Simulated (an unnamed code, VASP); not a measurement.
# AlN in two plane-wave programs

Aim: how closely do two programs agree when they are given the same cell, functional and k mesh? The cell is taken from a series of runs on this material, whose earlier steps may have relaxed, scaled, displaced or heated it; both programs get it as it stands.

Calculated with the unnamed code; plane waves, with VASP 6.6.1 beside it; HSE06.

## 1. Starting point

The cell holds 2 atoms: 1 Al and 1 N. Its edges and angles: a = 3.126 Å, b = 3.126 Å, c = 23.200 Å, α = 90.0°, β = 90.0°, γ = 120.0°. Vacuum lies along c.

Coordinates:

```
Al N
1.0
     3.12646    0.00000    0.00000
    -1.56323    2.70759    0.00000
     0.00000    0.00000   23.20000
Al N
1 1
Direct
  0.33333 0.66667 0.50000
  0.66667 0.33333 0.50000
```

## 2. VASP: single point, HSE06

A single point takes one fixed geometry, so differences don't come from the geometry; what else differs is listed under the comparison.

Lines of VASP's logs that name or quote its potential files are left out.

The run reads the wave functions of an earlier VASP run, which isn't shown here.

The input, INCAR:

```
SYSTEM = AlN
PREC = Accurate
ENCUT = 520
EDIFF = 1E-06
NELM = 100
ISMEAR = 0
SIGMA = 0.01
LREAL = .FALSE.
ALGO = Normal
LHFCALC = .TRUE.
AEXX = 0.25
GGA = PE
HFSCREEN = 0.208
LASPH = .TRUE.
NBANDS = 10
PRECFOCK = Fast
LORBIT = 11
LWAVE = .FALSE.
LCHARG = .FALSE.
KPAR = 4
ISIF = 2
LDIPOL = .TRUE.
IDIPOL = 3
DIPOL = 0.5 0.5 0.5
LVHAR = .TRUE.
```

The input, POSCAR:

```
AlN
1.0
    3.1264613863      0.0000000000      0.0000000000
   -1.5632306931      2.7075949845      0.0000000000
    0.0000000000      0.0000000000     23.2000000000
Al N
1 1
Direct
    0.3333333333      0.6666666667      0.5000000517
    0.6666666667      0.3333333333      0.4999999483
```

The input, KPOINTS:

```
Automatic mesh
0
Gamma
6 6 1
0 0 0
```

The projector-augmented-wave data sets are Al and N (PBE family, release 64).

On the command line:

```sh
mpirun -np 4 vasp_std
```

Numbers of over 12 decimals in the logs are rounded to 6 here.

What it wrote:

```text
[banner, memory and clock lines left out]
running    4 mpi-ranks, on    1 nodes
 distrk:  each k-point on    1 cores,    4 groups
 distr:  one band on    1 cores,    1 groups

 POSCAR found type information on POSCAR AlN
 POSCAR found :  2 types and       2 ions
 LDA part: xc-table for (Slater+PW92), standard interpolation
 found WAVECAR, reading the header
 POSCAR, INCAR and KPOINTS ok, starting setup
 FFT: planning ... GRIDC
 FFT: planning ... GRID_SOFT
 FFT: planning ... GRID
 reading WAVECAR
 the WAVECAR file was read successfully
 initial charge from wavefunction
 entering main loop
       N       E                     dE             d eps       ncg     rms          rms(c)
DAV:   1    -0.163269427555E+02   -0.16327E+02   -0.58601E-01   178   0.471E+00    0.910E+00
DAV:   2    -0.163297491081E+02   -0.28064E-02   -0.86013E-03   206   0.836E-01    0.609E+00
DAV:   3    -0.163287742833E+02    0.97482E-03   -0.68889E-04   208   0.145E-01    0.370E+00
DAV:   4    -0.163284404798E+02    0.33380E-03   -0.16634E-04   206   0.709E-02    0.216E+00
DAV:   5    -0.163283082425E+02    0.13224E-03   -0.37681E-05   214   0.485E-02    0.125E+00
DAV:   6    -0.163282554675E+02    0.52775E-04   -0.15619E-05   222   0.316E-02    0.725E-01
DAV:   7    -0.163282337502E+02    0.21717E-04   -0.67279E-06   208   0.183E-02    0.416E-01
DAV:   8    -0.163282253113E+02    0.84390E-05   -0.32072E-06   186   0.111E-02    0.240E-01
DAV:   9    -0.163282232780E+02    0.20333E-05   -0.15365E-06   180   0.727E-03    0.138E-01
DAV:  10    -0.163282242122E+02   -0.93418E-06   -0.76403E-07   182   0.500E-03
   1 F= -.16328224E+02 E0= -.16328224E+02  d E =-.193541E-75
```

From OUTCAR (step 2):

```text
ion  position               nearest neighbor table
   1  0.333  0.667  0.500-   2 1.81   2 1.81   2 1.81
   2  0.667  0.333  0.500-   1 1.81   1 1.81   1 1.81

  LATTYP: Found a hexagonal cell.
 ALAT       =     3.1264613863
 C/A-ratio  =     7.4205298366

 Subroutine GETGRP returns: Found 12 space group operations
 (whereof 12 operations were pure point group operations)

The static configuration has the point symmetry D_3h.

 Found      7 irreducible k-points:

   k-points           NKPTS =      7   k-points in BZ     NKDIM =     36   number of bands    NBANDS=     10

   dimension x,y,z NGX =    24 NGY =   24 NGZ =  180
   dimension x,y,z NGXF=    48 NGYF=   48 NGZF=  360

   ENCUT  =  520.0 eV  38.22 Ry    6.18 a.u.   5.81  5.81 43.14*2*pi/ulx,y,z

   NELECT =       8.0000    total number of electrons

 k-points in reciprocal lattice and weights: Automatic mesh
   0.00000000  0.00000000  0.00000000       0.028
   0.16666667  0.00000000  0.00000000       0.167
   0.33333333  0.00000000  0.00000000       0.167
   0.50000000  0.00000000  0.00000000       0.083
   0.16666667  0.16666667  0.00000000       0.167
   0.33333333  0.16666667  0.00000000       0.333
   0.33333333  0.33333333  0.00000000       0.056

  exchange ACFDT corr.  =         0.00000000  see jH, gK, PRB 81, 115126

 dipolmoment           0.000000      0.000000     -0.000003 electrons x Angstroem

 average (electrostatic) potential at core
       1 -78.0117       2 -64.9246

 E-fermi :  -4.7681

 k-point     1 :       0.0000    0.0000    0.0000
  band No.  band energies     occupation
      1     -20.0168      2.00000
      2      -7.3166      2.00000
      3      -5.7054      2.00000
      4      -5.7054      2.00000
      5      -0.8816      0.00000
      6       0.7393      0.00000
      7       0.9764      0.00000
      8       1.6424      0.00000
      9       1.6656      0.00000
    ...

 k-point     2 :       0.1667    0.0000    0.0000
  band No.  band energies     occupation
      1     -19.7078      2.00000
      2      -7.0481      2.00000
      3      -6.9119      2.00000
      4      -5.9329      2.00000
      5      -0.0435      0.00000
      6       1.2307      0.00000
      7       1.5634      0.00000
      8       2.1601      0.00000
      9       2.2759      0.00000
    ...

 k-point     3 :       0.3333    0.0000    0.0000
  band No.  band energies     occupation
      1     -18.9811      2.00000
      2      -9.1812      2.00000
      3      -6.3439      2.00000
      4      -5.8995      2.00000
      5       1.5977      0.00000
      6       2.0472      0.00000
      7       3.2516      0.00000
      8       3.4678      0.00000
      9       3.8453      0.00000
    ...

  Total       -0.9353927     -0.9353927      0.0133550     -0.0000000     -0.0000000      0.0000000
  in kB       -7.6309714     -7.6309714      0.1089505     -0.0000000     -0.0000000      0.0000000
  external PRESSURE =      -5.0509974 kB  Pullay stress =       0.0000000 kB

  energy-cutoff  :      520.00
  volume of cell :      196.39
      direct lattice vectors                 reciprocal lattice vectors
     3.126461386  0.000000000  0.000000000     0.319850424  0.184665728  0.000000000
    -1.563230693  2.707594985  0.000000000     0.000000000  0.369331457  0.000000000
     0.000000000  0.000000000 23.200000000     0.000000000  0.000000000  0.043103448

 POSITION                                       TOTAL-FORCE (eV/Angst)
 -----------------------------------------------------------------------------------
     -0.00000      1.80506     11.60000         0.000000     -0.000000      0.000000
      1.56323      0.90253     11.60000         0.000000      0.000000      0.000000
 -----------------------------------------------------------------------------------
    total drift:                               -0.000001      0.000000      0.000350

  FREE ENERGIE OF THE ION-ELECTRON SYSTEM (eV)
  ---------------------------------------------------
  free  energy   TOTEN  =       -16.3282242122 eV

  energy  without entropy=      -16.3282242122  energy(sigma->0) =      -16.32822421

 vacuum level on the upper side and lower side of the slab         1.214         1.214

 total charge
# of ion       s       p       d       tot
------------------------------------------
    1        0.449   0.460   0.000   0.909
    2        1.226   2.618   0.000   3.844
--------------------------------------------------
tot          1.675   3.078   0.000   4.753

[... 3 further parts left out ...]
```

The gap is read on the k-mesh alone, so it is an upper bound where the band edges lie off the mesh. The k-mesh is coarse for exact exchange; levels may shift by about 0.1 eV on a finer one.

## 3. The unnamed code: single point, HSE06

The unnamed code runs on its PAW soft_1 files.

The same cell, functional and mesh now go to the unnamed code, which takes its cutoff from its data sets.

The input, input.yaml:

```yaml
crystal:
  lattice:
    - [3.1264613863, 0.0, 0.0]
    - [-1.5632306931, 2.7075949845, 0.0]
    - [0.0, 0.0, 23.2]
  atoms:
    - { symbol: Al, position: [0.3333333333, 0.6666666667, 0.5000000517] }
    - { symbol: "N", position: [0.6666666667, 0.3333333333, 0.4999999483] }
  periodic: [true, true, false]
kpoints:
  mp_grid: { grid: [6, 6, 1] }
  band_path:
    path: [[0.0, 0.0, 0.0], [0.5, 0.0, 0.0], [0.3333333333, 0.3333333333, 0.0]]
    npoints: 1
hamiltonian:
  xc: hse06
  pseudopotentials: { kind: paw, paw: { folder: soft_1 } }
scf:
  occupations: { method: fixed }
  n_extra_bands: 4
  convergence: { dr2_threshold: 1.0e-10 }
output:
  eigenvalues: true
```

On the command line:

```sh
dft run input.yaml --threads 4 --pin off --max-ram 17510MiB --backend cpu --events-out ev --progress --plain --runs-dir out
```

What it wrote:

```text
Warning: the atoms were moved onto the symmetric positions of the space group found under crystal.symmetry.tolerance 1.0e-5 (fractional; no operation is sought that the atoms, as they stand in a round, miss by more than twice it, and no atom is moved by as much as it), and the run uses the moved positions. Before a round's move an operation carried an atom to 2.40e-6 Å from where it should land, the largest such dist [...]
scf.n_extra_bands = 4 over 4 filled bands (N_el = 8.0): the run solves 8 bands
Engine: dft, aarch64-unknown-linux-gnu
Pseudopotentials: kind: paw
Pseudopotential: Al, paw, valence charge 3, recommended cutoff 420 eV (normal), soft_1/Al.paw
Pseudopotential: N, paw, valence charge 5, recommended cutoff 420 eV (normal), soft_1/N.paw
Functional definition: HSE06
  parameter a = 0.25
  parameter omega = 0.11/bohr
  exchange = pbe_x - a*pbe_x_sr(omega) + a*exact_x_sr(omega)
  correlation = pbe_c
davidson cushion auto → on  (no smearing: the cushion is to keep the highest requested band from converging to the state above it; pin scf.eigensolver.cushion to override)
Crystal: 2 atoms, lattice volume = 196.392 Å³
Basis set: ecut = 420 eV, 3809 PW (Γ)
Bands: 8, of which v1, the nominal top of the filled ones, is band 4 counted from 1 (3 counted from 0)
Symmetry: 12 space group operations
Space group: P-6m2 (ITA 187), of the structure as read, at distance tolerance 5.8e-5 Å
k-points: 7 of 36 (time reversal used)
Non-local potential: Al, projectors of the file, l = 0: 2, l = 1: 2, l = 2: 1
Non-local potential: N, projectors of the file, l = 0: 2, l = 1: 2, l = 2: 1
PAW form: soft (Blöchl's): semilocal exchange-correlation on the pseudo side does not see the compensation charge
PAW frozen core: Al, regenerated for the run's functional, and the local potential with it (the file was generated under x = pbe(κ = 0.804, μ = 0.219515), c = pbe(β = 0.066725))
PAW frozen core: N, regenerated for the run's functional, and the local potential with it (the file was generated under x = pbe(κ = 0.804, μ = 0.219515), c = pbe(β = 0.066725))
PAW one-centre angular grid: Al, 110 points (default); XC on 64 Gauss nodes
PAW one-centre angular grid: N, 110 points (default); XC on 64 Gauss nodes
Initial density: superposition of atomic densities (neutral atoms: chi_scale 0, normalization atom)
Initial wavefunctions: pseudopotential atomic-orbital guess
Functional: x = pbe(κ = 0.804, μ = 0.219515), c = pbe(β = 0.066725), warm-up for x = pbe(κ = 0.804, μ = 0.219515) + 0.25 (exact − pbe) at short range (hse, ω = 0.207870 Å⁻¹), c = pbe(β = 0.066725); HSE06 as pw.x's `hse` composes it (authors' and Libxc's form: `xc: wpbeh`)
SCF iter   1: F=—  HF=-927.111468 eV  |F-HF|=—  |Δ(HF+E_count)|=         —  Δρ=6.88e-2  dr2=1.29e1  ethr=1.00e-1  ⟨swp⟩=6.1  Hψ=235  notcnv=0
preconditioner: auto → none  [insulator: Δε(μ)=6.070 eV  Ē_g=15.320 eV  n_scr=10 (ndim 8)  ℏωp=7.5 eV  f_vac=0.744]
SCF iter   2: F=—  HF=-924.219879 eV  |F-HF|=—  |Δ(HF+E_count)|=    2.89e0  Δρ=4.85e-2  dr2=3.59e0  ethr=1.00e-1  ⟨swp⟩=5.0  Hψ=208  notcnv=0  defer=5
iter 3 solved again at ethr=2.05e-3 eV; its pass at ethr=4.49e-2 eV (dr2=1.64e-1 eV) is discarded
SCF iter   3: F=—  HF=-923.273565 eV  |F-HF|=—  |Δ(HF+E_count)|=   9.46e-1  Δρ=1.09e-2  dr2=1.67e-1  ethr=2.05e-3  ⟨swp⟩=4.4  Hψ=348  notcnv=0  defer=7
SCF iter   4: F=—  HF=-923.246593 eV  |F-HF|=—  |Δ(HF+E_count)|=   2.70e-2  Δρ=3.88e-3  dr2=4.09e-2  ethr=2.05e-3  ⟨swp⟩=3.9  Hψ=186  notcnv=0  defer=4
SCF iter   5: F=—  HF=-923.235788 eV  |F-HF|=—  |Δ(HF+E_count)|=   1.08e-2  Δρ=1.62e-3  dr2=7.84e-3  ethr=5.11e-4  ⟨swp⟩=3.0  Hψ=166  notcnv=0
SCF iter   6: F=-923.233019 eV  HF=-923.233056 eV  |F-HF|=3.73e-5  |Δ(HF+E_count)|=   2.73e-3  Δρ=2.25e-4  dr2=4.78e-5  ethr=9.80e-5  ⟨swp⟩=3.9  Hψ=174  notcnv=0
SCF 1 stopped early in 6 iterations: F = -923.233019 eV  dr2 = 4.78e-5
  greatest PAW one-centre occupation: 0.791 electrons in one spin orbital (limit 2), on the N atom at site 1 (counted from 0), in its partial waves of l = 0
Initial density: handed on by an earlier stage of this run
Initial wavefunctions: those handed on with the density
Functional: x = pbe(κ = 0.804, μ = 0.219515) + 0.25 (exact − pbe) at short range (hse, ω = 0.207870 Å⁻¹), c = pbe(β = 0.066725); HSE06 as pw.x's `hse` composes it (authors' and Libxc's form: `xc: wpbeh`)
Exchange kernel: α = 0.2500, screened, ω = 0.2079 Å⁻¹, Wigner–Seitz truncation, v(0) = 1043.9422 eV·Å³, q-mesh 6×6×1, nearest image of the exchange supercell L = 18.76 Å, pair-density grid 15×15×108, without the augmentation charges, whose exchange is taken in its separable form by FFT convolution over the k-point mesh (sized by the pseudopotential files, 20×20×160 at the most)
Frozen-core exchange: fock
SCF iter   1: F=—  HF=-923.593902 eV  |F-HF|=—  |Δ(HF+E_count)|=         —  Δρ=1.91e-3  dr2=7.93e-3  ethr=5.98e-6  ⟨swp⟩=10.9  Hψ=398  notcnv=0
preconditioner: auto → none  [insulator: Δε(μ)=4.063 eV  Ē_g=13.128 eV  n_scr=10 (ndim 8)  ℏωp=7.5 eV  f_vac=0.788]
SCF iter   2: F=—  HF=-923.591859 eV  |F-HF|=—  |Δ(HF+E_count)|=   2.04e-3  Δρ=9.16e-4  dr2=2.61e-3  ethr=5.98e-6  ⟨swp⟩=3.3  Hψ=198  notcnv=0
SCF iter   3: F=—  HF=-923.590991 eV  |F-HF|=—  |Δ(HF+E_count)|=   8.68e-4  Δρ=7.13e-5  dr2=3.05e-4  ethr=5.98e-6  ⟨swp⟩=4.0  Hψ=203  notcnv=0
SCF iter   4: F=—  HF=-923.593849 eV  |F-HF|=—  |Δ(HF+E_count)|=   2.86e-3  Δρ=1.89e-4  dr2=6.32e-5  ethr=2.38e-7  ⟨swp⟩=5.3  Hψ=265  notcnv=0  defer=3
SCF iter   5: F=—  HF=-923.593831 eV  |F-HF|=—  |Δ(HF+E_count)|=   1.88e-5  Δρ=1.21e-5  dr2=4.65e-6  ethr=2.38e-7  ⟨swp⟩=3.6  Hψ=183  notcnv=0
SCF iter   6: F=-923.593864 eV  HF=-923.593865 eV  |F-HF|=9.44e-7  |Δ(HF+E_count)|=   3.42e-5  Δρ=2.28e-5  dr2=1.64e-6  ethr=4.01e-9  ⟨swp⟩=6.1  Hψ=279  notcnv=0  defer=4
SCF 2 stopped early in 6 iterations: F = -923.593864 eV  dr2 = 1.64e-6
hybrid outer 1: dexx = +3.227e-3 eV, tail = 6.47e-6 eV
Exchange kernel: α = 0.2500, screened, ω = 0.2079 Å⁻¹, Wigner–Seitz truncation, v(0) = 1043.9422 eV·Å³, q-mesh 6×6×1, nearest image of the exchange supercell L = 18.76 Å, pair-density grid 15×15×108, without the augmentation charges, whose exchange is taken in its separable form by FFT convolution over the k-point mesh (sized by the pseudopotential files, 20×20×160 at the most)
Frozen-core exchange: fock
SCF iter   1: F=—  HF=-923.593853 eV  |F-HF|=—  |Δ(HF+E_count)|=         —  Δρ=6.69e-6  dr2=3.44e-8  ethr=4.04e-7  ⟨swp⟩=2.0  Hψ=140  notcnv=0
preconditioner: auto → none  [insulator: Δε(μ)=4.018 eV  Ē_g=13.031 eV  n_scr=10 (ndim 8)  ℏωp=7.5 eV  f_vac=0.791]
SCF iter   2: F=—  HF=-923.593853 eV  |F-HF|=—  |Δ(HF+E_count)|=   1.25e-7  Δρ=4.38e-6  dr2=3.96e-8  ethr=3.19e-10  ⟨swp⟩=6.0  Hψ=264  notcnv=0  defer=2
iter 3 solved again at ethr=6.92e-12 eV; its pass at ethr=3.19e-10 eV (dr2=5.54e-10 eV) is discarded
SCF iter   3: F=—  HF=-923.593853 eV  |F-HF|=—  |Δ(HF+E_count)|=   6.55e-9  Δρ=1.11e-6  dr2=1.01e-9  ethr=6.92e-12  ⟨swp⟩=4.7  Hψ=378  notcnv=0
SCF iter   4: F=—  HF=-923.593853 eV  |F-HF|=—  |Δ(HF+E_count)|=   6.14e-9  Δρ=2.60e-7  dr2=1.26e-10  ethr=6.78e-12  ⟨swp⟩=5.3  Hψ=234  notcnv=0  defer=3
SCF iter   5: F=-923.593853 eV  HF=-923.593853 eV  |F-HF|=1.59e-12  |Δ(HF+E_count)|=  9.78e-12  Δρ=3.68e-8  dr2=9.52e-12  ethr=1.32e-12  ⟨swp⟩=4.6  Hψ=199  notcnv=0  defer=2
SCF 3 converged in 5 iterations: F = -923.593853 eV  dr2 = 9.52e-12
hybrid outer 2: dexx = +9.173e-8 eV, tail = 8.36e-10 eV, Δε = 3.28e-3 eV (about 4.92e-5 eV left of the loop's levels)
NSCF: frozen V_eff on 3 k-points
hybrid SCF converged: 2 outer / 11 inner (+6 warm-up), last move |dexx| = 9.17e-8 eV, tail = 8.36e-10 eV
Stability not checked: this state was not tested for a lower state beside it, because the functional holds exact exchange (a hybrid, or Hartree-Fock), whose exchange loop this test does not read (fock_operator; see scf.lower_state_search)
Free energy (F): -923.593853 eV
Frozen-core exchange: fock
Harris-Foulkes:  -923.593853 eV  (|F-HF|=1.59e-12)
Internal energy: -923.593853 eV  (E = F + TS)
E sigma→0 (E₀):  -923.593853 eV
Fermi energy:    -6.054410 eV
--- Per-component energies (eV) ---
  E_band       = -89.953374
  E_kinetic    = 153.559580
  E_local      = -3798.068713  (includes V_loc(G=0)·N_el)
  E_nonlocal   = 44.064304
  E_hartree    = 1825.220737
  E_xc         = -79.002541
  E_vxc        = -84.199823  (∫ρ·V_xc dr)
  E_exx        = -17.520217  (= α·E_x^exact, valence–valence)
  E_paw        = -599.020552  (= ΣΔE_a)
  E_vpaw       = -20.710497  (= ΣTr[D̂ρ^β])
  E_aug_tail   = 0.000861  (compensation charges beyond the density's cutoff)
  E_ewald      = 1547.239682
  E_core_change = -0.066995  (= ΣΔE_core)
  E_smearing   = -0.000000  (= −TS)
  E_closure    = -0.000000  (closes the sum)
  Σ components = -923.593853   (vs F -923.593853, Δ=0.00e0)
--- Band table (eV; the first three rows and the last of 7) ---
  k-point 0: bands = ["-21.1360", "-8.4620", "-6.8636", "-6.8636", "-2.0369", "-0.2895", "0.2712", "0.7814"]
  k-point 1: bands = ["-20.8304", "-8.1947", "-8.0589", "-7.0855", "-1.1962", "0.1802", "0.8915", "1.2741"]
  k-point 2: bands = ["-20.1126", "-10.3085", "-7.4872", "-7.0512", "0.4439", "0.9101", "2.5065", "2.5587"]
  k-point 6: bands = ["-19.4705", "-10.1952", "-9.9824", "-6.0544", "1.2927", "3.4320", "3.4907", "4.5089"]
  the weakly bound empty levels are not read free of the cell's end (exact_exchange)
```

It took 14 s on 4 threads of Arm Neoverse V1, shared host; peak memory 0.83 GiB.

## 4. Side by side

Known differences besides the potentials themselves: exact exchange at q = 0 is treated differently, which shows on coarse meshes; VASP keeps PBE cores, the unnamed code makes them for the functional; fixed occupations in the unnamed code, narrow Gaussian smearing in VASP; the unnamed code cuts the interaction across the vacuum, VASP repeats the sheet with a dipole correction (LDIPOL); the cutoff is 420 eV in the unnamed code and 520 eV in VASP; VASP takes a coarser grid for exact exchange (PRECFOCK = Fast). Total energies have different zeros and are not compared.

The two programs side by side:

```tsv
quantity	unnamed code	VASP	difference
gap on the k mesh (eV)	4.018	4.015	+0.002
```

A gap on the mesh is an upper bound, since the band edges may lie between its points. Where the cell holds vacuum, a pressure given here is an average over it and none of the material.

## 5. Results

```yaml
difference_in_gap_on_the_k_mesh_single_point_hse06: 0.0021 eV
```

What this shows: The difference in gap on the k mesh is 0.0021 eV (single point, HSE06), within the 0.08 eV picked in this series as the mark of a large difference. Such differences can come from data sets, numerical settings and the points named under the comparisons, not from the functional's error against experiment.

[Lines on the potential files, build, host, timing and source positions are cut from VASP's logs without a mark.]

[Logs are printed without paths, hosts, clocks, repeated set-up lines and the standing remarks that a program may print on its own settings, such as how far it seeks lower states.]

[Hosts, paths, dates, database ids (printed as entryN), source tags and the programs' standing remarks are cut or masked in the printed files.]

[VASP runs that did not converge can be left out without a line of their own.]
